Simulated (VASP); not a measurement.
Computed with PBEsol GGA, VASP's PBE PAW potentials (set 64) (plane waves; VASP).

A VASP calculation is set up with these files.

**INCAR**
```
! general
SYSTEM             =GaN
PREC               =Accurate
ENCUT              =620
LREAL              =.FALSE.
LASPH              =.TRUE.   ! aspherical one-centre terms

! electronic loop
EDIFF              =1E-6   ! SCF stop (eV)
NELM               =100   ! most electronic steps
ALGO               =Normal
LMAXMIX            =4   ! l cut-off of mixed one-centre charges

! smearing
ISMEAR             =0   ! Gaussian
SIGMA              =0.05

! functional
GGA                =PS

! ions
IBRION             =2
NSW                =30   ! most ionic steps
ISIF               =3   ! ions, shape and volume
EDIFFG             =-0.01   ! ionic stop

! output
LWAVE              =.FALSE.
LCHARG             =.FALSE.

! other
LATTICE_CONSTRAINTS=.FALSE. .FALSE. .TRUE.
```

File KPOINTS:
```
kpoints
0
gamma
 7 7 5
0 0 0
```

File POSCAR:
```
GaN
1
    3.1799363199     0.0000000000     0.0000000000
    0.0000000000     3.1799363199     0.0000000000
    0.0000000000     0.0000000000     4.4955793650
Ga N
2 2
Direct
  0.0000000000   0.0000000000   0.0000000000
  0.5000000000   0.5000000000   0.5000000000
  0.5000000000   0.0000000000   0.2500000000
  0.0000000000   0.5000000000   0.7500000000
```

POTCAR, in this order: Ga_d N (PBE.64 set). Program: vasp_std.

Output of the run:

OSZICAR:
```
       N       E                     dE             d eps       ncg     rms          rms(c)
DAV:   1     0.279171535153E+03    0.27917E+03   -0.20791E+04  1472   0.334E+03
DAV:   2     0.592487208038E+01   -0.27325E+03   -0.26613E+03  1472   0.535E+02
DAV:   3    -0.284484021803E+02   -0.34373E+02   -0.33976E+02  1506   0.160E+02
DAV:   4    -0.298597953936E+02   -0.14114E+01   -0.14063E+01  1840   0.345E+01
DAV:   5    -0.298866561608E+02   -0.26861E-01   -0.26846E-01  1494   0.406E+00    0.102E+01
DAV:   6    -0.262194764669E+02    0.36672E+01   -0.13116E+01  2422   0.580E+01    0.306E+00
DAV:   7    -0.262960306515E+02   -0.76554E-01   -0.15606E+00  1338   0.111E+01    0.260E+00
DAV:   8    -0.262759111002E+02    0.20120E-01   -0.31822E-01  2340   0.849E+00    0.104E+00
DAV:   9    -0.262484195824E+02    0.27492E-01   -0.12956E-01  2300   0.623E+00    0.296E-01
DAV:  10    -0.262493034185E+02   -0.88384E-03   -0.65915E-03  1436   0.870E-01    0.133E-01
DAV:  11    -0.262492434720E+02    0.59946E-04   -0.72375E-04  1982   0.541E-01    0.217E-02
DAV:  12    -0.262492451489E+02   -0.16769E-05   -0.15724E-04  1760   0.101E-01    0.948E-03
DAV:  13    -0.262492450227E+02    0.12620E-06   -0.22388E-05  1922   0.106E-01    0.286E-03
DAV:  14    -0.262492450431E+02   -0.20390E-07   -0.16898E-06   968   0.343E-02
   1 F= -.26249245E+02 E0= -.26249245E+02  d E =-.262492E+02
       N       E                     dE             d eps       ncg     rms          rms(c)
DAV:   1    -0.262494275198E+02   -0.18250E-03   -0.34857E-03  1714   0.112E+00    0.872E-02
DAV:   2    -0.262493146493E+02    0.11287E-03   -0.49589E-04  1752   0.489E-01    0.448E-02
DAV:   3    -0.262492715861E+02    0.43063E-04   -0.73875E-05  2240   0.193E-01    0.102E-02
DAV:   4    -0.262492694670E+02    0.21191E-05   -0.20068E-05  1386   0.448E-02    0.431E-03
DAV:   5    -0.262492690794E+02    0.38762E-06   -0.94347E-07   744   0.122E-02
   2 F= -.26249269E+02 E0= -.26249269E+02  d E =-.240363E-04
```

**OUTCAR**
```
------------------------ aborting loop because EDIFF is reached ----------------------------------------
  FORCE on cell =-STRESS in cart. coord.  units (eV):
  Direction    XX          YY          ZZ          XY          YZ          ZX
  --------------------------------------------------------------------------------------
  Total       -0.0295537     -0.0295537     -0.0010501      0.0000000      0.0000000      0.0000000
  in kB       -1.0423146     -1.0423146     -0.0370361      0.0000000      0.0000000      0.0000000
  external PRESSURE =      -0.7072218 kB  Pullay stress =       0.0000000 kB
  volume of cell :       45.43
      direct lattice vectors                 reciprocal lattice vectors
     3.179936320  0.000000000  0.000000000     0.314471706  0.000000000  0.000000000
     0.000000000  3.179936320  0.000000000     0.000000000  0.314471706  0.000000000
     0.000000000  0.000000000  4.492481922     0.000000000  0.000000000  0.222594107
  FREE ENERGIE OF THE ION-ELECTRON SYSTEM (eV)
  ---------------------------------------------------
  free  energy   TOTEN  =       -26.2492690794 eV

  energy  without entropy=      -26.2492690794  energy(sigma->0) =      -26.24926908

 reached required accuracy - stopping structural energy minimisation
```
(Selected blocks of OUTCAR.)

File CONTCAR:
```
GaN
   1.00000000000000
     3.1799363198999999    0.0000000000000000    0.0000000000000000
     0.0000000000000000    3.1799363198999999    0.0000000000000000
     0.0000000000000000    0.0000000000000000    4.4924819219409233
  Ga              N
     2     2
Direct
     0.0000000000000000    1.0000000000000000    0.0000000000000000
     0.5000000000000000    0.5000000000000000    0.5000000000000000
     0.5000000000000000    0.0000000000000000    0.2500000000000000
     1.0000000000000000    0.5000000000000000    0.7500000000000000
```

The compound is GaN in the zinc blende structure, a metastable form; wurtzite is the usual one. This bulk cell, without surfaces, stands for a film held at zero in-plane strain; only c was free to relax. Unstrained zinc blende is cubic, with c = √2 a in this cell, so the slight departure from that ratio and the leftover in-plane stress are numerical, not a real distortion. Symmetry was kept, so distortions that lower it aren't found.
